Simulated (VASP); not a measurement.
Method: PBEsol GGA, VASP's PBE PAW potentials (set 64) (plane waves; VASP 6.6.1).

Input for VASP

File KPOINTS:
```
K-points
0
G
 6 6 6
```

**INCAR**
```
SYSTEM = Mg2Si
PREC = Accurate
ENCUT = 480
EDIFF = 1E-7
NELM = 100
ALGO = Normal
LREAL = .FALSE.
LASPH = .TRUE.
ISMEAR = 0
SIGMA = 0.05
GGA = PS
LWAVE = .FALSE.
LCHARG = .FALSE.
ISIF = 2
```

### POSCAR
```
Mg2Si
1
    0.0000000000     3.1607800822     3.1607800822
    3.1607800822     0.0000000000     3.1607800822
    3.1607800822     3.1607800822     0.0000000000
Mg Si
2 1
Direct
  0.2500000000   0.2500000000   0.2500000000
  0.7500000000   0.7500000000   0.7500000000
  0.0000000000   0.0000000000   0.0000000000
```

POTCAR, in this order: Mg Si (PBE.64 set). Program: vasp_std.

Output

File OSZICAR:
```
       N       E                     dE             d eps       ncg     rms          rms(c)
DAV:   1     0.569128002255E+01    0.56913E+01   -0.25850E+03   256   0.669E+02
DAV:   2    -0.982910672965E+01   -0.15520E+02   -0.14953E+02   352   0.630E+01
DAV:   3    -0.102062497218E+02   -0.37714E+00   -0.37714E+00   344   0.114E+01
DAV:   4    -0.102075789071E+02   -0.13292E-02   -0.13292E-02   376   0.779E-01
DAV:   5    -0.102075836058E+02   -0.46986E-05   -0.46986E-05   384   0.322E-02    0.353E+00
DAV:   6    -0.972879313252E+01    0.47879E+00   -0.11500E+00   280   0.444E+00    0.197E+00
DAV:   7    -0.965317683034E+01    0.75616E-01   -0.38464E-01   328   0.273E+00    0.888E-01
DAV:   8    -0.965005018212E+01    0.31266E-02   -0.10299E-02   288   0.715E-01    0.202E-01
DAV:   9    -0.964998321261E+01    0.66970E-04   -0.34345E-04   344   0.111E-01    0.135E-01
DAV:  10    -0.965000261809E+01   -0.19405E-04   -0.86672E-05   296   0.515E-02    0.696E-02
DAV:  11    -0.965000012341E+01    0.24947E-05   -0.46279E-06   304   0.125E-02    0.209E-02
DAV:  12    -0.964999970233E+01    0.42108E-06   -0.10253E-06   312   0.531E-03    0.191E-03
DAV:  13    -0.964999964773E+01    0.54594E-07   -0.15589E-08   176   0.107E-03
   1 F= -.96499996E+01 E0= -.96498579E+01  d E =-.283536E-03
```

OUTCAR:
```
------------------------ aborting loop because EDIFF is reached ----------------------------------------
  FORCE on cell =-STRESS in cart. coord.  units (eV):
  Direction    XX          YY          ZZ          XY          YZ          ZX
  --------------------------------------------------------------------------------------
  Total        0.0250539      0.0250539      0.0250539     -0.0000000      0.0000000     -0.0000000
  in kB        0.6355839      0.6355839      0.6355839     -0.0000000      0.0000000     -0.0000000
  external PRESSURE =       0.6355839 kB  Pullay stress =       0.0000000 kB
  volume of cell :       63.16
      direct lattice vectors                 reciprocal lattice vectors
     0.000000000  3.160780082  3.160780082    -0.158188797  0.158188797  0.158188797
     3.160780082  0.000000000  3.160780082     0.158188797 -0.158188797  0.158188797
     3.160780082  3.160780082  0.000000000     0.158188797  0.158188797 -0.158188797
  FREE ENERGIE OF THE ION-ELECTRON SYSTEM (eV)
  ---------------------------------------------------
  free  energy   TOTEN  =        -9.6499996477 eV

  energy  without entropy=       -9.6497161119  energy(sigma->0) =       -9.64985788
```
(Selected blocks of OUTCAR.)

The compound is Mg2Si in the antifluorite structure. It was relaxed first.
